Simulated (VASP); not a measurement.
Given:

```
CELL_PARAMETERS angstrom
      0.00000     2.10045     2.10045
      2.10045     0.00000     2.10045
      2.10045     2.10045     0.00000
ATOMIC_POSITIONS crystal
  V  0.00000 0.00000 0.00000
  N  0.50000 0.50000 0.50000
```

All values below come from PBE GGA, VASP's PBE PAW potentials (set 64) (plane waves; VASP). Numerical set-up: 520 eV cut-off, 15×15×15 Γ-centred mesh, first-order Methfessel-Paxton smearing of 0.10 eV, potentials V_sv N.

### Question
Give the stress tensor in GPa (positive for a compressed cell).

### Answer

```
-16.21    0.00    0.00
  0.00  -16.21    0.00
  0.00    0.00  -16.21
```
The pressure is its mean diagonal, -16.21 GPa.

The compound is VN in the rock salt structure, which distorts at low temperature. This cell is one point of a volume scan, at 1.06 of the reference volume. The run is not spin-polarised, so no magnetic state was tried. VASP warned that the highest band is occupied, so more bands are needed.
